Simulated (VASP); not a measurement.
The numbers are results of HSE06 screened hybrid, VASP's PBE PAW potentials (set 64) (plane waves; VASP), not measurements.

VASP ran on this input.

KPOINTS:
```
Automatic
0
gamma
  4 4 4
0 0 0
```

**POSCAR**
```
BaF2
1
    0.0000000000     3.1688970000     3.1688970000
    3.1688970000     0.0000000000     3.1688970000
    3.1688970000     3.1688970000     0.0000000000
Ba F
1 2
Direct
  0.0000000000   0.0000000000   0.0000000000
  0.2500000000   0.2500000000   0.2500000000
  0.7500000000   0.7500000000   0.7500000000
```

**INCAR**
```
NELM  =  100
LHFCALC  =  .True.
ALGO  =  Normal
ISYM  =  3
LMAXMIX  =  4   # l cut-off of mixed one-centre charges
LWAVE  =  .False.
GGA  =  PE   # PBE
EDIFF  =  1E-6   # SCF stop (eV)
LASPH  =  .True.   # aspherical one-centre terms
LCHARG  =  .False.
ENCUT  =  400   # plane-wave cut-off (eV)
ISIF  =  2   # forces and stress, cell fixed
ISMEAR  =  0   # Gaussian
LREAL  =  .False.
PREC  =  Accurate
AEXX  =  0.25
HFSCREEN  =  0.2   # 1/Angstrom
SIGMA  =  0.01
SYSTEM  =  BaF2
PRECFOCK  =  Fast
```

POTCAR, in this order: Ba_sv F (PBE.64 set). Program: vasp_std.

At this cut-off the stress carries a Pulay error, which pulls relaxed volumes low.

Q: Estimate the energy per atom (σ→0), pressure.

A: 
The energy per atom (σ→0) is -6817 meV/atom and the pressure comes out as -7.56 GPa.

OSZICAR:
```
...
DAV:  18    -0.204510533179E+02   -0.62133E-04   -0.92613E-06   248   0.213E-02    0.135E-02
DAV:  19    -0.204510843871E+02   -0.31069E-04   -0.45570E-06   240   0.148E-02    0.907E-03
DAV:  20    -0.204510996352E+02   -0.15248E-04   -0.21878E-06   232   0.103E-02    0.613E-03
DAV:  21    -0.204511070244E+02   -0.73892E-05   -0.10249E-06   216   0.711E-03    0.417E-03
DAV:  22    -0.204511105861E+02   -0.35617E-05   -0.47977E-07   208   0.495E-03    0.285E-03
DAV:  23    -0.204511122994E+02   -0.17133E-05   -0.23394E-07   216   0.350E-03    0.195E-03
DAV:  24    -0.204511131249E+02   -0.82553E-06   -0.11242E-07   200   0.240E-03
   1 F= -.20451113E+02 E0= -.20451113E+02  d E =-.366508E-31
```

The structure is a computed database's fluorite BaF2 entry with its cell scaled, so the pressure isn't that of the entry's own cell; how it stands against other phases isn't given here. The cell was not relaxed at this level. The k-mesh is coarse (spacing up to 0.43 per Å, 2π included), so the numbers may not be converged in it. The run is one of a series of settings (KPOINTS 4×4×4 Γ-centred mesh against the base run), some of them coarse on purpose.
